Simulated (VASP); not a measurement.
# ThS2 (Fm-3m) in VASP: further runs

ThS2 is run at these levels: PBE; tasks: single point.

All numbers are computed with VASP 6.6.1; they aren't measurements. Logs are shortened: lines on timing, memory, paths and dates and some standing lists are left out, and cuts for length are marked.

## 1. The cell of the first run

It takes space group Fm-3m (No. 225, cubic). Conventional cell: a = 6.901 Å, b = 6.901 Å, c = 6.901 Å, α = 90.00°, β = 90.00°, γ = 90.00°. Within 3.9 Å of Th (site symmetry m-3m) lie 8 S at 2.99 Å. Within 3.9 Å of S (site symmetry -43m) lie 4 Th at 2.99 Å and 6 S at 3.45 Å.

## 2. Single point, PBE (27.39 Å³/atom)

Input file INCAR:

```
ALGO = Normal
EDIFF = 1E-6
ENCUT = 500
GGA = PE
GGA_COMPAT = F
ISIF = 2
ISMEAR = 0
LASPH = T
LCHARG = F
LMAXMIX = 6
LREAL = F
LWAVE = F
NBANDS = 19
NELM = 200
PREC = Accurate
SIGMA = 0.05
```

Input file KPOINTS:

```
k-points
0
Gamma
  4 4 4
```

Input file POSCAR:

```
ThS2
1.0
    0.0000000000      3.4505992349      3.4505992349
    3.4505992349      0.0000000000      3.4505992349
    3.4505992349      3.4505992349      0.0000000000
Th S
1 2
Direct
    0.0000000000      0.0000000000      0.0000000000
    0.2500000000      0.2500000000      0.2500000000
    0.7500000000      0.7500000000      0.7500000000
```

Potentials or basis: VASP PAW PBE potentials, release 64 (Th, S).

The run is started by

```
$ cat potpaw_PBE.64/Th/POTCAR potpaw_PBE.64/S/POTCAR > POTCAR
$ mpirun -np 1 vasp_std > vasp.out
```

OUTCAR:

```text
EDIFF = 1E-6
   ENCUT = 500
   GGA = PE
   ISIF = 2
   ISMEAR = 0
   LASPH = T
   LREAL = F
   NELM = 200
   PREC = Accurate

 ion  position               nearest neighbor table
   1  0.000  0.000  0.000-   3 2.99   3 2.99   3 2.99   2 2.99   3 2.99   2 2.99   2 2.99   2 2.99

   2  0.250  0.250  0.250-   1 2.99   1 2.99   1 2.99   1 2.99
   3  0.750  0.750  0.750-   1 2.99   1 2.99   1 2.99   1 2.99

  LATTYP: Found a face centered cubic cell.
 ALAT       =     6.9011984698

  Lattice vectors:

 A1 = (   0.0000000000,   3.4505992349,   3.4505992349)
 A2 = (   3.4505992349,   0.0000000000,   3.4505992349)
 A3 = (   3.4505992349,   3.4505992349,   0.0000000000)

Analysis of symmetry for initial positions (statically):
=====================================================================
 Subroutine PRICEL returns:
 Original cell was already a primitive cell.

 Routine SETGRP: Setting up the symmetry group for a
 face centered cubic supercell.

 Subroutine GETGRP returns: Found 48 space group operations
 (whereof 48 operations were pure point group operations)
 out of a pool of 48 trial point group operations.

The static configuration has the point symmetry O_h .

Analysis of symmetry for dynamics (positions and initial velocities):
=====================================================================
 Subroutine PRICEL returns:
 Original cell was already a primitive cell.

 Routine SETGRP: Setting up the symmetry group for a
 face centered cubic supercell.

 Subroutine GETGRP returns: Found 48 space group operations
 (whereof 48 operations were pure point group operations)
 out of a pool of 48 trial point group operations.

The dynamic configuration has the point symmetry O_h .

 Subroutine INISYM returns: Found 48 space group operations
 (whereof 48 operations are pure point group operations),
 and found     1 'primitive' translations

----------------------------------------------------------------------------------------

                                     Primitive cell

  volume of cell :      82.1701

  direct lattice vectors                    reciprocal lattice vectors
     0.000000000  3.450599235  3.450599235    -0.144902368  0.144902368  0.144902368
     3.450599235  0.000000000  3.450599235     0.144902368 -0.144902368  0.144902368
     3.450599235  3.450599235  0.000000000     0.144902368  0.144902368 -0.144902368

  length of vectors
     4.879884236  4.879884236  4.879884236     0.250978263  0.250978263  0.250978263

  position of ions in fractional coordinates (direct lattice)
     0.000000000  0.000000000  0.000000000
     0.250000000  0.250000000  0.250000000
     0.750000000  0.750000000  0.750000000

  ion indices of the primitive-cell ions
   primitive index   ion index
                 1           1
                 2           2
                 3           3

----------------------------------------------------------------------------------------

 KPOINTS: k-points

Automatic generation of k-mesh.
 Grid dimensions read from file:
 generate k-points for:    4    4    4

 Generating k-lattice:

  Cartesian coordinates                     Fractional coordinates (reciprocal lattice)
    -0.036225592  0.036225592  0.036225592     0.250000000  0.000000000  0.000000000
     0.036225592 -0.036225592  0.036225592     0.000000000  0.250000000  0.000000000
     0.036225592  0.036225592 -0.036225592     0.000000000  0.000000000  0.250000000

  Length of vectors
     0.062744566  0.062744566  0.062744566

  Shift w.r.t. Gamma in fractional coordinates (k-lattice)
     0.000000000  0.000000000  0.000000000

 Subroutine IBZKPT returns following result:
 ===========================================

 Found      8 irreducible k-points:

 Following reciprocal coordinates:
            Coordinates               Weight
  0.000000  0.000000  0.000000      1.000000
  0.250000  0.000000  0.000000      8.000000
  0.500000  0.000000  0.000000      4.000000
  0.250000  0.250000  0.000000      6.000000
  0.500000  0.250000  0.000000     24.000000
 -0.250000  0.250000  0.000000     12.000000
  0.500000  0.500000  0.000000      3.000000
 -0.250000  0.500000  0.250000      6.000000
   k-points           NKPTS =      8   k-points in BZ     NKDIM =      8   number of bands    NBANDS=     19
   number of dos      NEDOS =    301   number of ions     NIONS =      3
   total plane-waves  NPLWV =  46656
   dimension x,y,z NGX =    36 NGY =   36 NGZ =   36
   dimension x,y,z NGXF=    72 NGYF=   72 NGZF=   72
   ions per type =               1   2
   NGX,Y,Z   is equivalent  to a cutoff of  12.26, 12.26, 12.26 a.u.
   NGXF,Y,Z  is equivalent  to a cutoff of  24.53, 24.53, 24.53 a.u.
 SYSTEM =  unknown system
   PREC   = accura    normal or accurate (medium, high low for compatibility)
   ISTART =      0    job   : 0-new  1-cont  2-samecut
   ICHARG =      2    charge: 1-file 2-atom 10-const
   ISPIN  =      1    spin polarized calculation?
   LNONCOLLINEAR =      F non collinear calculations
   LSORBIT =      F    spin-orbit coupling
   LASPH  =      T    aspherical Exc in radial PAW
   ENCUT  =  500.0 eV  36.75 Ry    6.06 a.u.   8.90  8.90  8.90*2*pi/ulx,y,z
   NELM   =    200;   NELMIN=  2; NELMDL= -5     # of ELM steps
   EDIFF  = 0.1E-05   stopping-criterion for ELM
   LREAL  =      F    real-space projection
   EDIFFG = 0.1E-04   stopping-criterion for IOM
   NSW    =      0    number of steps for IOM
   IBRION =     -1    ionic relax: 0-MD 1-quasi-New 2-CG
   NFREE  =      0    steps in history (QN), initial steepest desc. (CG)
   ISIF   =      2    stress and relaxation
   ISYM   =      2    0-nonsym 1-usesym 2-fastsym
   POTIM  = 0.5000    time-step for ionic-motion
   TEBEG  =    0.0;   TEEND  =   0.0 temperature during run
   PSTRESS=    0.0 pullay stress
   NELECT =      24.0000    total number of electrons
   NUPDOWN=      -1.0000    fix difference up-down
   EMIN   =  10.00;   EMAX   =-10.00  energy-range for DOS
   EFERMI =   0.00;   METHOD = LEGACY
   ISMEAR =     0;   SIGMA  =   0.05  broadening in eV -4-tet -1-fermi 0-gaus
   EFERMI_NEDOS =   21; number of points for ismear=-14 and -15
   IALGO  =     38    algorithm
   IMIX   =      4    mixing-type and parameters
     AMIX     =   0.40;   BMIX     =  1.00
     AMIX_MAG =   1.60;   BMIX_MAG =  1.00
  volume/ion in A,a.u.               =      27.39       184.84
  Fermi-wavevector in a.u.,A,eV,Ry     =   1.086194  2.052609 16.052390  1.179817
  Thomas-Fermi vector in A             =   2.222325
   LORBIT       =      0    0 simple, 1 ext, 2 COOP (PROOUT), +10 PAW based schemes
   GGA     = PE    functional components
   LHFCALC =     F    Hartree Fock is set to
   AEXX    =    0.0000 exact exchange contribution
   IVDW    =     0    specifies the selected vdW correction
   LEPSILON=     F    determine dielectric tensor
   LRPA    =     F    only Hartree local field effects (RPA)
 non-spin polarized calculation
 Gauss-broadening in eV      SIGMA  =   0.05
  energy-cutoff  :      500.00
  volume of cell :       82.17
 maximum number of plane-waves:      2120
   NGX = 17   NGY = 17   NGZ = 17

 number of electron      24.0000000 magnetization

 Free energy of the ion-electron system (eV)
  ---------------------------------------------------
  ext. energy  EPLUGINS =         0.00000000
  ---------------------------------------------------
  free energy    TOTEN  =       -21.57123186 eV

  energy without entropy =      -21.57123186  energy(sigma->0) =      -21.57123186

 E-fermi :   4.0886     XC(G=0):  -9.3537

 val. band max:        3.8363196838   @ k =   0.5000   0.5000   0.0000
 cond. band min:       6.3860461113   @ k =   0.5000   0.5000   0.0000
 fundamental gap:      2.5497264275
 Fermi energy:         4.0885710724

 k-point     1 :       0.0000    0.0000    0.0000
  band No.  band energies     occupation
      1     -35.0416      2.00000
      2     -12.8339      2.00000
      3     -12.8339      2.00000
      4     -12.8339      2.00000
      5      -8.0162      2.00000
      6      -6.3542      2.00000
[... 11 lines left out ...]
     18       7.4756      0.00000
     19       7.7334      0.00000

 k-point     2 :       0.2500    0.0000    0.0000
  band No.  band energies     occupation
      1     -35.0395      2.00000
      2     -13.0141      2.00000
      3     -12.8506      2.00000
      4     -12.8506      2.00000
      5      -7.5604      2.00000
      6      -6.5917      2.00000
[... 11 lines left out ...]
     18       7.2062      0.00000
     19       7.5180      0.00000

 k-point     3 :       0.5000    0.0000    0.0000
  band No.  band energies     occupation
      1     -35.0374      2.00000
      2     -13.1729      2.00000
      3     -12.8672      2.00000
      4     -12.8672      2.00000
      5      -7.3201      2.00000
      6      -6.5351      2.00000
[... 11 lines left out ...]
     18       7.1535      0.00000
     19       7.5251      0.00000

 k-point     4 :       0.2500    0.2500    0.0000
  band No.  band energies     occupation
      1     -35.0388      2.00000
      2     -13.0372      2.00000
      3     -12.8741      2.00000
      4     -12.8741      2.00000
      5      -7.3447      2.00000
      6      -6.7210      2.00000
[... 11 lines left out ...]
     18       7.3872      0.00000
     19       7.3937      0.00000

 k-point     5 :       0.5000    0.2500    0.0000
  band No.  band energies     occupation
      1     -35.0367      2.00000
      2     -13.1332      2.00000
      3     -12.9585      2.00000
      4     -12.8906      2.00000
      5      -7.0063      2.00000
      6      -6.7258      2.00000
[... 11 lines left out ...]
     18       7.2680      0.00000
     19       7.6074      0.00000

 k-point     6 :      -0.2500    0.2500    0.0000
  band No.  band energies     occupation
      1     -35.0374      2.00000
      2     -13.0787      2.00000
      3     -12.9730      2.00000
      4     -12.8673      2.00000
      5      -7.0921      2.00000
      6      -6.7577      2.00000
[... 11 lines left out ...]
     18       7.2022      0.00000
     19       7.5537      0.00000

 k-point     7 :       0.5000    0.5000    0.0000
  band No.  band energies     occupation
      1     -35.0360      2.00000
      2     -13.2115      2.00000
      3     -12.9138      2.00000
      4     -12.9138      2.00000
      5      -7.0278      2.00000
      6      -6.5819      2.00000
[... 11 lines left out ...]
     18       7.3413      0.00000
     19       7.3413      0.00000

 k-point     8 :      -0.2500    0.5000    0.2500
  band No.  band energies     occupation
      1     -35.0360      2.00000
      2     -13.0682      2.00000
      3     -13.0682      2.00000
      4     -12.9148      2.00000
      5      -6.7969      2.00000
      6      -6.7969      2.00000
[... 11 lines left out ...]
     18       7.0986      0.00000
     19       7.5954      0.00000

------------------------ aborting loop because EDIFF is reached ----------------------------------------

  FORCE on cell =-STRESS in cart. coord.  units (eV):
  Direction    XX          YY          ZZ          XY          YZ          ZX
  --------------------------------------------------------------------------------------
  -------------------------------------------------------------------------------------
  Total       -3.7290244     -3.7290244     -3.7290244      0.0000000      0.0000000     -0.0000000
  in kB      -72.7096821    -72.7096821    -72.7096821      0.0000000      0.0000000     -0.0000000
  external PRESSURE =     -72.7096821 kB  Pullay stress =       0.0000000 kB

 VOLUME and BASIS-vectors are now :
 -----------------------------------------------------------------------------
  energy-cutoff  :      500.00
  volume of cell :       82.17
      direct lattice vectors                 reciprocal lattice vectors
     0.000000000  3.450599235  3.450599235    -0.144902368  0.144902368  0.144902368
     3.450599235  0.000000000  3.450599235     0.144902368 -0.144902368  0.144902368
     3.450599235  3.450599235  0.000000000     0.144902368  0.144902368 -0.144902368

 POSITION                                       TOTAL-FORCE (eV/Angst)
 -----------------------------------------------------------------------------------
      0.00000      0.00000      0.00000        -0.000000     -0.000000     -0.000000
      1.72530      1.72530      1.72530        -0.000000      0.000000      0.000000
      5.17590      5.17590      5.17590         0.000000     -0.000000     -0.000000
 -----------------------------------------------------------------------------------
    total drift:                                0.000000      0.000000      0.000000

  FREE ENERGIE OF THE ION-ELECTRON SYSTEM (eV)
  ---------------------------------------------------
  free  energy   TOTEN  =       -21.5712318599 eV

  energy  without entropy=      -21.5712318599  energy(sigma->0) =      -21.57123186
```

Run time: 11 s. Hardware: 1 thread of Intel Xeon Platinum 8488C (Sapphire Rapids), shared host; peak memory 0.21 GiB.

Results:

* Free energy: -21.5712 eV
* Pressure: -7.3 GPa
* Band gap on the k mesh: 2.55 eV

Caveat: the cell stands under tension; spin-orbit coupling is left out, which moves the levels of the heavy elements. A k mesh can miss the band edges.

## 3. Single point, PBE (28.83 Å³/atom)

This run uses another cell than the first one, of 28.83 Å³/atom.

INCAR is that of step 2.

KPOINTS is that of step 2.

Input file POSCAR:

```
ThS2
1.0
    0.0000000000      3.5101040188      3.5101040188
    3.5101040188      0.0000000000      3.5101040188
    3.5101040188      3.5101040188      0.0000000000
Th S
1 2
Direct
    0.0000000000      0.0000000000      0.0000000000
    0.2500000000      0.2500000000      0.2500000000
    0.7500000000      0.7500000000      0.7500000000
```

Potentials or basis: VASP PAW PBE potentials, release 64 (Th, S).

The run is started by

```
$ cat potpaw_PBE.64/Th/POTCAR potpaw_PBE.64/S/POTCAR > POTCAR
$ mpirun -np 1 vasp_std > vasp.out
```

OUTCAR:

```text
EDIFF = 1E-6
   ENCUT = 500
   GGA = PE
   ISIF = 2
   ISMEAR = 0
   LASPH = T
   LREAL = F
   NELM = 200
   PREC = Accurate

 ion  position               nearest neighbor table
   1  0.000  0.000  0.000-   3 3.04   3 3.04   3 3.04   2 3.04   3 3.04   2 3.04   2 3.04   2 3.04

   2  0.250  0.250  0.250-   1 3.04   1 3.04   1 3.04   1 3.04
   3  0.750  0.750  0.750-   1 3.04   1 3.04   1 3.04   1 3.04

  LATTYP: Found a face centered cubic cell.
 ALAT       =     7.0202080376

  Lattice vectors:

 A1 = (   0.0000000000,   3.5101040188,   3.5101040188)
 A2 = (   3.5101040188,   0.0000000000,   3.5101040188)
 A3 = (   3.5101040188,   3.5101040188,   0.0000000000)

Analysis of symmetry for initial positions (statically):
=====================================================================
 Subroutine PRICEL returns:
 Original cell was already a primitive cell.

 Routine SETGRP: Setting up the symmetry group for a
 face centered cubic supercell.

 Subroutine GETGRP returns: Found 48 space group operations
 (whereof 48 operations were pure point group operations)
 out of a pool of 48 trial point group operations.

The static configuration has the point symmetry O_h .

Analysis of symmetry for dynamics (positions and initial velocities):
=====================================================================
 Subroutine PRICEL returns:
 Original cell was already a primitive cell.

 Routine SETGRP: Setting up the symmetry group for a
 face centered cubic supercell.

 Subroutine GETGRP returns: Found 48 space group operations
 (whereof 48 operations were pure point group operations)
 out of a pool of 48 trial point group operations.

The dynamic configuration has the point symmetry O_h .

 Subroutine INISYM returns: Found 48 space group operations
 (whereof 48 operations are pure point group operations),
[... 96 lines left out ...]
   ISMEAR =     0;   SIGMA  =   0.05  broadening in eV -4-tet -1-fermi 0-gaus
   EFERMI_NEDOS =   21; number of points for ismear=-14 and -15
   IALGO  =     38    algorithm
   IMIX   =      4    mixing-type and parameters
     AMIX     =   0.40;   BMIX     =  1.00
     AMIX_MAG =   1.60;   BMIX_MAG =  1.00
  volume/ion in A,a.u.               =      28.83       194.57
  Fermi-wavevector in a.u.,A,eV,Ry     =   1.067780  2.017812 15.512749  1.140155
  Thomas-Fermi vector in A             =   2.203408
   LORBIT       =      0    0 simple, 1 ext, 2 COOP (PROOUT), +10 PAW based schemes
   GGA     = PE    functional components
   LHFCALC =     F    Hartree Fock is set to
   AEXX    =    0.0000 exact exchange contribution
   IVDW    =     0    specifies the selected vdW correction
   LEPSILON=     F    determine dielectric tensor
   LRPA    =     F    only Hartree local field effects (RPA)
 non-spin polarized calculation
 Gauss-broadening in eV      SIGMA  =   0.05
  energy-cutoff  :      500.00
  volume of cell :       86.49
 maximum number of plane-waves:      2209
   NGX = 19   NGY = 19   NGZ = 19

 number of electron      23.9999996 magnetization

 Free energy of the ion-electron system (eV)
  ---------------------------------------------------
  ext. energy  EPLUGINS =         0.00000000
  ---------------------------------------------------
  free energy    TOTEN  =       -21.33797926 eV

  energy without entropy =      -21.33797926  energy(sigma->0) =      -21.33797926

 E-fermi :   3.7091     XC(G=0):  -9.1284

 val. band max:        3.4237403959   @ k =   0.5000   0.5000   0.0000
 cond. band min:       5.9352983820   @ k =   0.5000   0.5000   0.0000
 fundamental gap:      2.5115579861
 Fermi energy:         3.7090846527

 k-point     1 :       0.0000    0.0000    0.0000
  band No.  band energies     occupation
      1     -35.6956      2.00000
      2     -13.4383      2.00000
      3     -13.4383      2.00000
      4     -13.4383      2.00000
      5      -8.2476      2.00000
      6      -6.7388      2.00000
[... 153 lines left out ...]
      6      -7.1771      2.00000
[... 11 lines left out ...]
     18       6.4602      0.00000
     19       7.0369      0.00000

------------------------ aborting loop because EDIFF is reached ----------------------------------------

  FORCE on cell =-STRESS in cart. coord.  units (eV):
  Direction    XX          YY          ZZ          XY          YZ          ZX
  --------------------------------------------------------------------------------------
  -------------------------------------------------------------------------------------
  Total       -5.3640022     -5.3640022     -5.3640022      0.0000000     -0.0000000     -0.0000000
  in kB      -99.3595406    -99.3595406    -99.3595406      0.0000000     -0.0000000     -0.0000000
  external PRESSURE =     -99.3595406 kB  Pullay stress =       0.0000000 kB

 VOLUME and BASIS-vectors are now :
 -----------------------------------------------------------------------------
  energy-cutoff  :      500.00
  volume of cell :       86.49
      direct lattice vectors                 reciprocal lattice vectors
     0.000000000  3.510104019  3.510104019    -0.142445921  0.142445921  0.142445921
     3.510104019  0.000000000  3.510104019     0.142445921 -0.142445921  0.142445921
     3.510104019  3.510104019  0.000000000     0.142445921  0.142445921 -0.142445921

 POSITION                                       TOTAL-FORCE (eV/Angst)
 -----------------------------------------------------------------------------------
      0.00000      0.00000      0.00000        -0.000000      0.000000      0.000000
      1.75505      1.75505      1.75505         0.000000      0.000000      0.000000
      5.26516      5.26516      5.26516        -0.000000     -0.000000     -0.000000
 -----------------------------------------------------------------------------------
    total drift:                                0.000000      0.000000      0.000000

  FREE ENERGIE OF THE ION-ELECTRON SYSTEM (eV)
  ---------------------------------------------------
  free  energy   TOTEN  =       -21.3379792627 eV

  energy  without entropy=      -21.3379792627  energy(sigma->0) =      -21.33797926
```

It took 12 s on 1 thread of Intel Xeon Platinum 8488C (Sapphire Rapids), shared host; peak memory 0.21 GiB.

Results:

| Quantity | Value |
| --- | --- |
| Free energy | -21.3380 eV |
| Pressure | -9.9 GPa |
| Band gap on the k mesh | 2.51 eV |

Levels at points of the mesh, in eV from the valence-band top:
| k point | band 10 | band 11 | band 12 | band 13 | band 14 | band 15 |
| --- | --- | --- | --- | --- | --- | --- |
| (0.00, 0.00, 0.00) | -0.20 | -0.20 | -0.20 | 2.60 | 2.60 | 3.05 |
| (0.50, 0.00, 0.00) | -1.40 | -0.98 | -0.98 | 2.55 | 2.85 | 2.85 |
| (0.50, 0.50, 0.00) | -0.55 | -0.55 | 0.00 | 2.51 | 2.55 | 2.81 |

Caveat: the cell stands under tension; spin-orbit coupling is left out, which moves the levels of the heavy elements.
